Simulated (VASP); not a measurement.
Computed with PBEsol GGA, VASP's PBE PAW potentials (set 64) (plane waves; VASP).

Input for VASP

INCAR:
```
! general
SYSTEM  = WAl
PREC    = Accurate
ENCUT   = 400
LREAL   = .False.
LASPH   = .True.
ICHARG  = 11   ! fixed density

! electronic loop
EDIFF   = 1E-7
NELM    = 100   ! most electronic steps
ALGO    = Normal   ! blocked Davidson
LMAXMIX = 6   ! l cut-off of mixed one-centre charges

! smearing
ISMEAR  = 0   ! Gaussian
SIGMA   = 0.05

! functional
GGA     = PS   ! PBEsol

! output
LWAVE   = .False.
LCHARG  = .False.
LORBIT  = 11
```

**KPOINTS**
```
k-points along high-symmetry lines
10
Line-mode
Reciprocal
  0.000000   0.000000   0.000000 ! GAMMA
  0.500000  -0.000000   0.000000 ! M

  0.500000  -0.000000   0.000000 ! M
  0.333333   0.333333   0.000000 ! K

  0.333333   0.333333   0.000000 ! K
  0.000000   0.000000   0.000000 ! GAMMA

  0.000000   0.000000   0.000000 ! GAMMA
  0.000000   0.000000   0.500000 ! A

  0.000000   0.000000   0.500000 ! A
  0.500000  -0.000000   0.500000 ! L

  0.500000  -0.000000   0.500000 ! L
  0.333333   0.333333   0.500000 ! H

  0.333333   0.333333   0.500000 ! H
  0.000000   0.000000   0.500000 ! A

  0.500000  -0.000000   0.500000 ! L
  0.500000  -0.000000   0.000000 ! M

  0.333333   0.333333   0.500000 ! H
  0.333333   0.333333   0.000000 ! K
```

### POSCAR
```
WAl
1
    4.3925972106     0.0000000000     0.0000000000
   -2.1962986053     3.8041006579     0.0000000000
    0.0000000000    -0.0000000000     4.9427468992
W Al
2 2
Direct
  0.3333330000   0.6666670000   0.9374742756
  0.6666670000   0.3333330000   0.4374742756
  0.3333330000   0.6666670000   0.4375257244
  0.6666670000   0.3333330000   0.9375257244
```

POTCAR, in this order: W_sv Al (PBE.64 set). Program: vasp_std. Read from the step before: CHGCAR.

The run wrote:

File OSZICAR:
```
       N       E                     dE             d eps       ncg     rms          rms(c)
DAV:   1     0.285203246269E+03    0.28520E+03   -0.18039E+04  4436   0.134E+03
DAV:   2    -0.173974006427E+02   -0.30260E+03   -0.29516E+03  4333   0.406E+02
DAV:   3    -0.295722531348E+02   -0.12175E+02   -0.11548E+02  5135   0.733E+01
DAV:   4    -0.299013645677E+02   -0.32911E+00   -0.31340E+00  4252   0.115E+01
DAV:   5    -0.299110217197E+02   -0.96572E-02   -0.96473E-02  4893   0.198E+00
DAV:   6    -0.299113002309E+02   -0.27851E-03   -0.27850E-03  4536   0.362E-01
DAV:   7    -0.299113129764E+02   -0.12745E-04   -0.12745E-04  5330   0.702E-02
DAV:   8    -0.299113132823E+02   -0.30592E-06   -0.30655E-06  4202   0.923E-03
DAV:   9    -0.299113132947E+02   -0.12435E-07   -0.11881E-07  3230   0.173E-03
   1 F= -.29911313E+02 E0= -.29909852E+02  d E =-.292242E-02
```

OUTCAR:
```
 val. band max:        5.5717293877   @ k =   0.3333   0.3333   0.3333

 cond. band min:       5.6161970372   @ k =   0.3889   0.0000   0.0000



 k-point     1 :       0.0000    0.0000    0.0000
  band No.  band energies     occupation
      1     -67.9778      2.00000
      2     -67.9729      2.00000
      3     -32.2699      2.00000
      4     -32.2699      2.00000
      5     -32.2303      2.00000
      6     -32.2303      2.00000
      7     -32.1350      2.00000
      8     -32.0442      2.00000
      9      -2.5439      2.00000
     10       0.8913      2.00000
     11       4.0012      2.00000
     12       4.0012      2.00000
     13       4.0427      2.00000
     14       4.0427      2.00000
     15       4.5032      2.00000
     16       4.5032      2.00000
     17       4.6818      2.00000
     18       5.4882      1.99588
     19       6.9246      0.00000
     20       6.9246      0.00000
     21       7.8388      0.00000

 k-point     2 :       0.0556    0.0000    0.0000
  band No.  band energies     occupation
      1     -67.9777      2.00000
      2     -67.9729      2.00000
      3     -32.2701      2.00000
      4     -32.2699      2.00000
      5     -32.2307      2.00000
      6     -32.2301      2.00000
      7     -32.1343      2.00000
      8     -32.0448      2.00000
      9      -2.5112      2.00000
     10       0.9033      2.00000
     11       3.9624      2.00000
     12       4.0114      2.00000
     13       4.0123      2.00000
     14       4.0800      2.00000
     15       4.4818      2.00000
     16       4.4826      2.00000
     17       4.6530      2.00000
     18       5.5266      1.92532
     19       6.9497      0.00000
     20       7.0035      0.00000
     21       7.8315      0.00000

 k-point     3 :       0.1111    0.0000    0.0000
  band No.  band energies     occupation
      1     -67.9776      2.00000
      2     -67.9730      2.00000
      3     -32.2707      2.00000
      4     -32.2699      2.00000
...
```

The density is held fixed in this step, so its total energy and stress have no physical meaning. The crystal is a metal: band 18 is filled at Γ and empty at M, so it crosses the Fermi level. The "val. band max" and "cond. band min" are only the nearest levels below and above it at the sampled k-points, and their spacing is no band gap. Unless said otherwise, spin-orbit coupling is left out, though it shifts the bands of the heavy elements here.

The structure was generated: WAl was put into the wurtzite type (P6_3mc), which need not be its known phase. It was relaxed first, which changed the volume by -41 %. The relaxed cell has space group P6_3/mmc.
